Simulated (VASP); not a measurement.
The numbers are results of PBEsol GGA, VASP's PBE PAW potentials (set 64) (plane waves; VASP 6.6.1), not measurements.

Input for VASP

File POSCAR:
```
FeCo
1
    2.7977782721    -0.0000000000     0.0000000000
    0.0000000000     2.7977782721     0.0000000000
    0.0000000000    -0.0000000000     2.7977782721
Fe Co
1 1
Direct
  0.0000000000   0.0000000000   0.0000000000
  0.5000000000   0.5000000000   0.5000000000
```

INCAR:
```
ISMEAR  =  1   ! Methfessel-Paxton
MAGMOM  =  2.7 1.8
EDIFFG  =  -0.01
ISPIN  =  2   ! spin-polarised
ALGO  =  Normal
ENCUT  =  400   ! plane-wave cut-off (eV)
LMAXMIX  =  4
LWAVE  =  .FALSE.
EDIFF  =  1E-6
LASPH  =  .TRUE.
IBRION  =  2   ! conjugate gradients
NSW  =  60   ! most ionic steps
PREC  =  Accurate
GGA  =  PS
LREAL  =  .FALSE.
ISIF  =  3
NELM  =  100   ! most electronic steps
LCHARG  =  .FALSE.
LORBIT  =  10
SYSTEM  =  FeCo
SIGMA  =  0.1   ! width (eV)
```

File KPOINTS:
```
Automatic mesh
0
gamma
12 12 12
0 0 0
```

POTCAR, in this order: Fe Co (PBE.64 set). Program: vasp_std.

What will the output report for the number of irreducible k-points (NKPTS), number of bands (NBANDS), largest plane-wave count, number of space-group operations, FFT grid (NGX, NGY, NGZ)?

| Property | Result |
|---|---|
| number of irreducible k-points (NKPTS) | 84 |
| number of bands (NBANDS) | 14 |
| largest plane-wave count | 432 |
| number of space-group operations | 48 |
| FFT grid (NGX, NGY, NGZ) | 18 × 18 × 18 |

The structure was generated: FeCo was put into the CsCl type (Pm-3m), which need not be its known phase. This run relaxes it. Symmetry was kept, so distortions that lower it aren't found. The start is the result of an earlier pass.
